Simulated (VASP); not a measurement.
# Na2Sb with SCAN: from relaxation to properties, part 2 of 5

Aim: relax Na2Sb, then compute properties on the relaxed cell. The cell is generated by rule, not measured, and may not be a known phase. Left out of this account: 1 further run (phonons: its modes failed a check).

VASP 6.6.1; SCAN; plane waves and PAW (Na_pv, Sb); invented cell.

Still holding for the runs below: This run has no spin polarisation. Its electron count is odd, so without a moment it is a metal by construction. The k-mesh is coarse for a metal.

So far. Step 2 (Rough relaxation of the start cell): It ends with forces that vanish by symmetry and a pressure of -0.05 GPa.

## 3. Relaxing cell and atoms (SCAN)

Properties are meant for the cell that this level of theory prefers, so cell and atoms are relaxed first (ISIF = 3) until forces and stress are small; EDIFFG sets the threshold.

INCAR

```
SYSTEM = Na2Sb
PREC = Accurate
ENCUT = 400
EDIFF = 1E-06
NELM = 100
ISMEAR = 1
SIGMA = 0.2
LREAL = .FALSE.
ALGO = Normal
METAGGA = SCAN
LASPH = .TRUE.
NBANDS = 15
LORBIT = 11
LWAVE = .FALSE.
LCHARG = .FALSE.
IBRION = 2
NSW = 60
ISIF = 3
EDIFFG = -0.01
```

POSCAR

```
Na2Sb
1.0
    5.1562563099      0.0000000000      0.0000000000
   -2.5781281549      4.4654489534      0.0000000000
    0.0000000000      0.0000000000      3.2815784361
Na Sb
2 1
Direct
    0.3333333300      0.6666666700      0.0000000000
    0.6666666700      0.3333333300      0.0000000000
    0.0000000000      0.0000000000      0.5000000000
```

KPOINTS

```
Automatic mesh
0
Gamma
5 5 6
0 0 0
```

Potentials, in the order of the species: Na_pv and Sb (PBE family, release 64).

On the command line:

```sh
$ mpirun -np 1 vasp_std
```

Log:

```text
[banner, memory and clock lines left out]
running    1 mpi-ranks, on    1 nodes
 distrk:  each k-point on    1 cores,    1 groups
 distr:  one band on    1 cores,    1 groups

 POSCAR found type information on POSCAR NaSb
 POSCAR found :  2 types and       3 ions
 [... a notice as in an earlier step ...]

 LDA part: xc-table for (None), standard interpolation
 POSCAR, INCAR and KPOINTS ok, starting setup
 FFT: planning ... GRIDC
 FFT: planning ... GRID_SOFT
 FFT: planning ... GRID
 WAVECAR not read
 entering main loop
       N       E                     dE             d eps       ncg     rms          rms(c)
DAV:   1     0.859020426426E+02    0.85902E+02   -0.87825E+03   600   0.107E+03
DAV:   2    -0.421548889994E+02   -0.12806E+03   -0.12593E+03   677   0.311E+02
DAV:   3    -0.483345696441E+02   -0.61797E+01   -0.61676E+01   740   0.785E+01
DAV:   4    -0.484234846575E+02   -0.88915E-01   -0.88906E-01   712   0.104E+01
DAV:   5    -0.484261869636E+02   -0.27023E-02   -0.27023E-02   814   0.171E+00    0.172E+00
DAV:   6    -0.470270757084E+02    0.13991E+01   -0.51486E-01   670   0.812E+00    0.124E+00
DAV:   7    -0.470081733147E+02    0.18902E-01   -0.22132E-01   600   0.429E+00    0.410E-01
DAV:   8    -0.470110938558E+02   -0.29205E-02   -0.83787E-03   740   0.842E-01    0.261E-01
DAV:   9    -0.470126060197E+02   -0.15122E-02   -0.29429E-03   649   0.575E-01    0.324E-02
DAV:  10    -0.470126156483E+02   -0.96286E-05   -0.11115E-04   761   0.105E-01    0.227E-02
DAV:  11    -0.470126928945E+02   -0.77246E-04   -0.47525E-05   670   0.731E-02    0.613E-03
DAV:  12    -0.470126971324E+02   -0.42379E-05   -0.24629E-06   803   0.150E-02    0.307E-03
DAV:  13    -0.470126904983E+02    0.66341E-05   -0.13157E-06   616   0.124E-02    0.732E-04
DAV:  14    -0.470126920321E+02   -0.15339E-05   -0.13922E-07   377   0.451E-03    0.215E-04
DAV:  15    -0.470126901957E+02    0.18365E-05   -0.25219E-08   342   0.159E-03    0.486E-05
DAV:  16    -0.470126899708E+02    0.22485E-06   -0.30106E-09   342   0.627E-04
   1 F= -.47012690E+02 E0= -.47012733E+02  d E =-.470127E+02
 curvature:   0.00 expect dE= 0.000E+00 dE for cont linesearch  0.000E+00
 trial: gam= 0.00000 g(F)=  0.346E-42 g(S)=  0.707E-02 ort = 0.000E+00 (trialstep = 0.100E+01)
 search vector abs. value=  0.707E-02
 bond charge predicted
       N       E                     dE             d eps       ncg     rms          rms(c)
DAV:   1    -0.470375443153E+02   -0.24854E-01   -0.67016E-01   754   0.132E+01    0.100E+00
DAV:   2    -0.470232723416E+02    0.14272E-01   -0.27635E-02   663   0.269E+00    0.534E-01
DAV:   3    -0.470182282947E+02    0.50440E-02   -0.97194E-03   705   0.149E+00    0.649E-02
DAV:   4    -0.470180790749E+02    0.14922E-03   -0.40059E-04   663   0.267E-01    0.356E-02
DAV:   5    -0.470180609058E+02    0.18169E-04   -0.72306E-05   733   0.139E-01    0.829E-03
DAV:   6    -0.470180713965E+02   -0.10491E-04   -0.18592E-06   641   0.137E-02    0.324E-03
DAV:   7    -0.470180825086E+02   -0.11112E-04   -0.57634E-07   429   0.733E-03    0.541E-04
DAV:   8    -0.470180838857E+02   -0.13771E-05   -0.12311E-07   342   0.243E-03    0.199E-04
DAV:   9    -0.470180843895E+02   -0.50381E-06   -0.20779E-08   321   0.187E-03
   2 F= -.47018084E+02 E0= -.47018109E+02  d E =-.539442E-02
[...]
3 F= -.47018390E+02 E0= -.47018414E+02  d E =-.569998E-02
[...]
4 F= -.47018376E+02 E0= -.47018401E+02  d E =-.568632E-02
 curvature:  -0.31 expect dE=-0.117E-04 dE for cont linesearch -0.768E-06
 ZBRENT: accuracy reached
 trial: gam=-0.01344 g(F)=  0.880E-43 g(S)=  0.380E-04 ort = 0.133E-03 (trialstep = 0.103E+01)
 search vector abs. value=  0.357E-04
 bond charge predicted
       N       E                     dE             d eps       ncg     rms          rms(c)
DAV:   1    -0.470184877057E+02   -0.11102E-03   -0.29709E-03   740   0.785E-01    0.625E-02
DAV:   2    -0.470184513706E+02    0.36335E-04   -0.10861E-04   691   0.149E-01    0.345E-02
DAV:   3    -0.470184333471E+02    0.18024E-04   -0.50675E-05   677   0.894E-02    0.437E-03
DAV:   4    -0.470184286484E+02    0.46987E-05   -0.30308E-06   677   0.223E-02    0.219E-03
DAV:   5    -0.470184231212E+02    0.55272E-05   -0.33159E-07   377   0.654E-03    0.436E-04
DAV:   6    -0.470184229863E+02    0.13490E-06   -0.42174E-08   363   0.204E-03
   5 F= -.47018423E+02 E0= -.47018445E+02  d E =-.466948E-04
 trial-energy change:   -0.000047  1 .order   -0.000025   -0.000037   -0.000013
 step:   1.1153(harm=  1.5831)  dis= 0.00000  next Energy=   -47.018424 (dE=-0.472E-04)
 reached required accuracy - stopping structural energy minimisation
```

It took 4 min on 1 MPI rank of Intel Xeon Platinum 8488C (Sapphire Rapids), shared host; peak memory 0.18 GiB.

OUTCAR, selected parts (step 3):

```text
  LATTYP: Found a hexagonal cell.
 ALAT       =     5.1562563099
 C/A-ratio  =     0.6364265542

The static configuration has the point symmetry D_6h.

 Found     20 irreducible k-points:

   k-points           NKPTS =     20   k-points in BZ     NKDIM =     20   number of bands    NBANDS=     15

   dimension x,y,z NGX =    36 NGY =   36 NGZ =   24
   dimension x,y,z NGXF=    72 NGYF=   72 NGZF=   48

   ENCUT  =  400.0 eV  29.40 Ry    5.42 a.u.   8.41  8.41  5.35*2*pi/ulx,y,z

   NELECT =      19.0000    total number of electrons

 E-fermi :   4.2883

 k-point     1 :       0.0000    0.0000    0.0000
  band No.  band energies     occupation
    ...
      6     -22.0991      2.00000
      7      -6.5056      2.00000
      8       2.0661      2.00000
      9       2.0661      2.00000
     10       4.2776      1.09012
     11       6.7982     -0.00000
     12       6.7987     -0.00000
     13       8.2830     -0.00000
     14       9.2731      0.00000
     15      11.6632      0.00000

 k-point     2 :       0.2000    0.0000    0.0000
  band No.  band energies     occupation
    ...
      5     -22.1177      2.00000
      6     -22.1012      2.00000
      7      -6.3992      2.00000
      8       0.9930      2.00000
      9       1.8701      2.00000
     10       5.2433     -0.00000
     11       6.6706     -0.00000
     12       7.5631     -0.00000
     13       8.3457      0.00000
     14      10.8085      0.00000
    ...

  Total       -0.0146258     -0.0146258     -0.0117822     -0.0000000     -0.0000000      0.0000000
  in kB       -0.3159995     -0.3159995     -0.2545612     -0.0000000     -0.0000000      0.0000000
  external PRESSURE =      -0.2955201 kB  Pullay stress =       0.0000000 kB

  energy-cutoff  :      400.00
  volume of cell :       74.16
      direct lattice vectors                 reciprocal lattice vectors
     5.137633937 -0.000000000 -0.000000000     0.194642128  0.112376685  0.000000000
    -2.568816968  4.449321505  0.000000000     0.000000000  0.224753369  0.000000000
    -0.000000000 -0.000000000  3.244040802     0.000000000 -0.000000000  0.308257529

 POSITION                                       TOTAL-FORCE (eV/Angst)
 -----------------------------------------------------------------------------------
     -0.00000      2.96621      0.00000         0.000000      0.000000      0.000000
      2.56882      1.48311      0.00000         0.000000     -0.000000     -0.000000
     -2.56882      4.44932      1.62202        -0.000000      0.000000      0.000000
 -----------------------------------------------------------------------------------
    total drift:                               -0.000000      0.000000      0.000000

  FREE ENERGIE OF THE ION-ELECTRON SYSTEM (eV)
  ---------------------------------------------------
  free  energy   TOTEN  =       -47.0184229863 eV

  energy  without entropy=      -47.0184883266  energy(sigma->0) =      -47.01844477

 total charge
# of ion       s       p       d       tot
------------------------------------------
    1        0.066   5.986   0.000   6.052
    2        0.066   5.986   0.000   6.052
    3        1.128   1.292   0.011   2.432
--------------------------------------------------
tot          1.260  13.264   0.011  14.536

[... 3 parts as in an earlier step ...]

[... 6 further parts left out ...]
```

CONTCAR:

```
Na2Sb
   1.00000000000000
     5.1376339365078394   -0.0000000000002082   -0.0000000000000000
    -2.5688169682042807    4.4493215049572079    0.0000000000000000
    -0.0000000000000000   -0.0000000000000000    3.2440408015734588
  Na              Sb
     2     1
Direct
     0.3333333300000021    0.6666666699999979    0.0000000000000000
     0.6666666699999979    0.3333333300000021    0.0000000000000000
     0.0000000000000000    1.0000000000000000    0.5000000000000000
```

The steps of the relaxation:

```tsv
step	energy less that of the first step (eV)	largest force (eV/Å)	pressure (GPa)	volume (Å³)
1	0.0000	0.0000	-0.67	75.56
2	-0.0054	0.0000	-0.22	74.41
3	-0.0057	0.0000	-0.02	74.19
4	-0.0057	0.0000	-0.05	74.22
5	-0.0057	0.0000	-0.03	74.16
```

```tsv
conventional cell, symmetrised	before	after	change
a (Å)	5.156	5.138	-0.4 %
b (Å)	5.156	5.138	-0.4 %
c (Å)	3.282	3.244	-1.1 %
volume (Å³/atom)	25.19	24.72	-1.9 %
```

Final coordinates:

```xyz
3
Lattice="5.1376 0.0000 0.0000 -2.5688 4.4493 0.0000 0.0000 0.0000 3.2440" Properties=species:S:1:pos:R:3 pbc="T T T"
Na    0.0000    2.9662    0.0000
Na    2.5688    1.4831    0.0000
Sb    0.0000    0.0000    1.6220
```

This step gave:

| Quantity | Value |
| --- | --- |
| irreducible k-points | 20 |
| free energy (TOTEN) | -47.02 eV |
| Fermi energy | 4.288 eV |
| pressure | -0.02955 GPa |
| SCF cycles over all ionic steps | 45 |

It ends with forces that vanish by symmetry and a pressure of -0.03 GPa.

## 4. Second relaxation

A relaxation keeps the plane waves of the cell it began with, so it is repeated from the new cell, on a basis made for it.

INCAR is that of step 3.

POSCAR

```
Na2Sb
1.0
    5.1376339365      0.0000000000      0.0000000000
   -2.5688169682      4.4493215050      0.0000000000
    0.0000000000      0.0000000000      3.2440408016
Na Sb
2 1
Direct
    0.3333333300      0.6666666700      0.0000000000
    0.6666666700      0.3333333300      0.0000000000
    0.0000000000      0.0000000000      0.5000000000
```

KPOINTS is that of step 3.

On the command line:

```sh
$ mpirun -np 1 vasp_std
```

Log:

```text
[... set-up lines as in an earlier step ...]
 entering main loop
       N       E                     dE             d eps       ncg     rms          rms(c)
DAV:   1     0.822341058919E+02    0.82234E+02   -0.87045E+03   600   0.107E+03
DAV:   2    -0.420240093068E+02   -0.12426E+03   -0.12259E+03   691   0.306E+02
DAV:   3    -0.483289165984E+02   -0.63049E+01   -0.62696E+01   761   0.780E+01
DAV:   4    -0.484132046709E+02   -0.84288E-01   -0.84262E-01   719   0.101E+01
DAV:   5    -0.484158550496E+02   -0.26504E-02   -0.26502E-02   734   0.168E+00    0.174E+00
DAV:   6    -0.470303608295E+02    0.13855E+01   -0.51982E-01   649   0.814E+00    0.126E+00
DAV:   7    -0.470123281336E+02    0.18033E-01   -0.22331E-01   600   0.429E+00    0.421E-01
DAV:   8    -0.470153879316E+02   -0.30598E-02   -0.83840E-03   754   0.841E-01    0.269E-01
DAV:   9    -0.470168709592E+02   -0.14830E-02   -0.29233E-03   649   0.578E-01    0.323E-02
DAV:  10    -0.470168477973E+02    0.23162E-04   -0.11842E-04   768   0.109E-01    0.218E-02
DAV:  11    -0.470168642701E+02   -0.16473E-04   -0.45779E-05   684   0.692E-02    0.693E-03
DAV:  12    -0.470168645369E+02   -0.26684E-06   -0.28688E-06   754   0.146E-02
   1 F= -.47016865E+02 E0= -.47016886E+02  d E =-.470169E+02
 curvature:   0.00 expect dE= 0.000E+00 dE for cont linesearch  0.000E+00
 trial: gam= 0.00000 g(F)=  0.361E-43 g(S)=  0.354E-04 ort = 0.000E+00 (trialstep = 0.100E+01)
 search vector abs. value=  0.354E-04
 reached required accuracy - stopping structural energy minimisation
```

Elapsed: 53 s, on 1 MPI rank; peak memory 0.17 GiB.

From OUTCAR (step 4):

```text
  LATTYP: Found a hexagonal cell.
 ALAT       =     5.1376339365
 C/A-ratio  =     0.6314270035

The static configuration has the point symmetry D_6h.

 Found     20 irreducible k-points:

   ENCUT  =  400.0 eV  29.40 Ry    5.42 a.u.   8.38  8.38  5.29*2*pi/ulx,y,z

   NELECT =      19.0000    total number of electrons

 E-fermi :   4.2883

 k-point     1 :       0.0000    0.0000    0.0000
  band No.  band energies     occupation
    ...
      6     -22.0986      2.00000
      7      -6.5052      2.00000
      8       2.0661      2.00000
      9       2.0662      2.00000
     10       4.2778      1.08876
     11       6.7982     -0.00000
     12       6.7987     -0.00000
     13       8.2827     -0.00000
     14       9.2730      0.00000
     15      11.6639      0.00000

 k-point     2 :       0.2000   -0.0000    0.0000
  band No.  band energies     occupation
    ...
      5     -22.1172      2.00000
      6     -22.1005      2.00000
      7      -6.3988      2.00000
      8       0.9931      2.00000
      9       1.8702      2.00000
     10       5.2434     -0.00000
     11       6.6706     -0.00000
     12       7.5631     -0.00000
     13       8.3454      0.00000
     14      10.8085      0.00000
    ...

  Total       -0.0275103     -0.0275103     -0.0261706     -0.0000000      0.0000000      0.0000000
  in kB       -0.5943787     -0.5943787     -0.5654331     -0.0000000      0.0000000      0.0000000
  external PRESSURE =      -0.5847301 kB  Pullay stress =       0.0000000 kB

  energy-cutoff  :      400.00
  volume of cell :       74.16
      direct lattice vectors                 reciprocal lattice vectors
     5.137633937  0.000000000  0.000000000     0.194642128  0.112376685  0.000000000
    -2.568816968  4.449321505  0.000000000     0.000000000  0.224753369  0.000000000
     0.000000000  0.000000000  3.244040802     0.000000000  0.000000000  0.308257529

 POSITION                                       TOTAL-FORCE (eV/Angst)
 -----------------------------------------------------------------------------------
     -0.00000      2.96621      0.00000         0.000000      0.000000      0.000000
      2.56882      1.48311      0.00000        -0.000000      0.000000     -0.000000
      0.00000      0.00000      1.62202        -0.000000      0.000000      0.000000
 -----------------------------------------------------------------------------------
    total drift:                               -0.000000      0.000000      0.000000

  FREE ENERGIE OF THE ION-ELECTRON SYSTEM (eV)
  ---------------------------------------------------
  free  energy   TOTEN  =       -47.0168645369 eV

  energy  without entropy=      -47.0169298262  energy(sigma->0) =      -47.01688630

 total charge
# of ion       s       p       d       tot
------------------------------------------
    1        0.066   5.986   0.000   6.052
    2        0.066   5.986   0.000   6.052
    3        1.128   1.293   0.011   2.432
--------------------------------------------------
tot          1.260  13.264   0.011  14.536

[... 5 parts as in an earlier step ...]

[... 6 further parts left out ...]
```

CONTCAR:

```
Na2Sb
   1.00000000000000
     5.1376339365000003    0.0000000000000000    0.0000000000000000
    -2.5688169682000002    4.4493215050000003    0.0000000000000000
     0.0000000000000000    0.0000000000000000    3.2440408016000002
  Na              Sb
     2     1
Direct
     0.3333333300000021    0.6666666699999979    0.0000000000000000
     0.6666666699999979    0.3333333300000021    0.0000000000000000
     0.0000000000000000    0.0000000000000000    0.5000000000000000
```

Little changed from the start: no atom moved by 0.005 Å and no cell edge by 0.1 %.

Numbers from this step:

```
pressure                        : -0.05847 GPa
SCF cycles over all ionic steps : 12
```

It ends with forces that vanish by symmetry and a pressure of -0.06 GPa. The volume moved by under 0.01 %: the run met its threshold at the first step.

## 5. Density, ELF and potential (SCAN)

The relaxed cell gets a fresh self-consistent run, on a basis set for its own volume, to fix the density and to check the remaining stress.

INCAR, as its differences from that of step 4:

```diff
@@ -14,6 +14,5 @@
 LWAVE = .FALSE.
-LCHARG = .FALSE.
-IBRION = 2
-NSW = 60
-ISIF = 3
-EDIFFG = -0.01
+LCHARG = .TRUE.
+ISIF = 2
+LELF = .TRUE.
+LVHAR = .TRUE.
```

POSCAR is that of step 4.

KPOINTS is that of step 4.

On the command line:

```sh
$ mpirun -np 1 vasp_std
```

Log:

```text
[... set-up lines as in an earlier step ...]
 entering main loop
       N       E                     dE             d eps       ncg     rms          rms(c)
[... 12 cycles as in an earlier step ...]
   1 F= -.47016865E+02 E0= -.47016886E+02  d E =0.652893E-04
```

It took 68 s on 1 MPI rank; peak memory 0.17 GiB.

OUTCAR, selected parts (step 5):

```text
   NELECT =      19.0000    total number of electrons

 E-fermi :   4.2883

[... 20 parts as in an earlier step ...]

[... 2 further parts left out ...]
```

Numbers from this step:

```yaml
scf_cycles: 12
```

Valence electrons inside each PAW sphere by angular momentum. Sphere charges, by row:

```tsv
atom	s (e)	p (e)	d (e)	tot (e)
Na1	0.066	5.986	0	6.052
Na2	0.066	5.986	0	6.052
Sb3	1.128	1.293	0.011	2.432
```

Electrostatic potential energy in the ab plane at fractional z = 0.000, with atoms of Na within 0.2 Å of it. With pseudopotentials it is smooth inside the atoms' cores, unlike the true potential.

Ten even steps from '_' (-27 eV) to '@' (2 eV), each cell a mean:
```
@@@@@@@@@@@@%%%%@@@@@@@@@@@@
@@@@@@@@%%##**%%%%@@@@@@@@@@
@@@@@@%%++----**%%@@@@@@@@@@
@@@@%%==..__..++%%@@@@@@@@@@
@@%%**::____::##@@@@@@@@@@@@
@@%%++..__::++%%@@@@%%%%%%@@
%%%%++--==**%%%%%%##++**%%%%
%%%%%%%%%%%%%%%%++::..--**%%
@@@@@@@@@@@@%%**::____--##@@
@@@@@@@@@@@@%%==____..++%%@@
@@@@@@@@@@@@%%--..::==%%@@@@
@@@@@@@@@@@@%%++++**%%@@@@@@
@@@@@@@@@@@@%%%%%%%%@@@@@@@@
@@@@@@@@@@@@%%%%@@@@@@@@@@@@
```
Columns run along a (5.1 Å; values clipped at the 3rd and 97th percentile), rows up along b (5.1 Å). Atoms in or near the plane, at fractional coordinates: Na at (0.33, 0.67), Na at (0.67, 0.33).

ELF in the ab plane at fractional z = 0.000, with atoms of Na within 0.2 Å of it. It is the smooth field of the valence electrons, not physical close to the nuclei.

Ten even steps from '0' (0.02) to '9' (0.45), each cell a mean:
```
99752000026899
87510120026899
75114673026788
52043153025666
20350061022222
00552540000000
00366300013300
00000000465720
11111103501610
44443106203402
77764106554115
88874103530157
99874100002579
99874100025789
```
Columns run along a (5.1 Å), rows up along b (5.1 Å). Atoms in or near the plane, at fractional coordinates: Na at (0.33, 0.67), Na at (0.67, 0.33).

Valence density in the ab plane at fractional z = 0.000, with atoms of Na within 0.2 Å of it. It is the smooth field of the valence electrons, not physical close to the nuclei.

Values in units of 1e0 e/Å³, 14 rows by 14 columns, each cell a mean:
```
0.2 0.1 0.1 0.1 0.0 0.0 0.0 0.0 0.0 0.1 0.1 0.1 0.1 0.2
0.1 0.1 0.1 0.1 0.1 0.1 0.2 0.1 0.1 0.1 0.1 0.1 0.1 0.1
0.1 0.1 0.1 0.1 0.8 2.1 1.6 0.3 0.1 0.1 0.1 0.1 0.1 0.1
0.1 0.1 0.1 1.1 5.2 7.6 3.6 0.3 0.1 0.1 0.1 0.1 0.1 0.1
0.0 0.0 0.4 3.7 9.6 8.8 2.5 0.1 0.0 0.0 0.1 0.1 0.1 0.1
0.0 0.1 0.6 4.0 6.5 3.5 0.4 0.0 0.0 0.0 0.1 0.1 0.1 0.0
0.0 0.1 0.3 1.1 1.1 0.3 0.0 0.0 0.0 0.1 0.3 0.3 0.1 0.0
0.0 0.0 0.1 0.1 0.1 0.0 0.0 0.0 0.4 2.5 3.6 1.6 0.2 0.0
0.0 0.0 0.1 0.1 0.0 0.0 0.0 0.3 3.5 8.8 7.6 2.1 0.1 0.0
0.1 0.1 0.1 0.1 0.1 0.0 0.1 1.1 6.5 9.6 5.2 0.8 0.1 0.0
0.1 0.1 0.1 0.1 0.1 0.1 0.1 1.1 4.0 3.7 1.1 0.1 0.1 0.1
0.1 0.1 0.1 0.1 0.1 0.1 0.1 0.3 0.6 0.4 0.1 0.1 0.1 0.1
0.2 0.2 0.1 0.1 0.1 0.0 0.0 0.1 0.1 0.0 0.1 0.1 0.1 0.1
0.2 0.2 0.1 0.1 0.1 0.0 0.0 0.0 0.0 0.0 0.1 0.1 0.1 0.2
```
Columns run along a (5.1 Å), rows up along b (5.1 Å). Atoms in or near the plane, at fractional coordinates: Na at (0.33, 0.67), Na at (0.67, 0.33).

In this run the pressure is -0.06 GPa, small enough to go on.

(Continued in part 3 of 5.)

[Lines on the potential files, build, host, timing and source positions are cut from VASP's logs without a mark.]

[Logs are printed without paths, hosts, clocks, repeated set-up lines and the standing remarks that a program may print on its own settings, such as how far it seeks lower states.]

[Hosts, paths, dates, database ids (printed as entryN), source tags and the programs' standing remarks are cut or masked in the printed files.]

[A measured line is paired with the nearest computed mode of its activity, which favours agreement.]

[In band tables of VASP the shares of atoms and orbitals are scaled to a sum of 1 inside the atoms' spheres.]
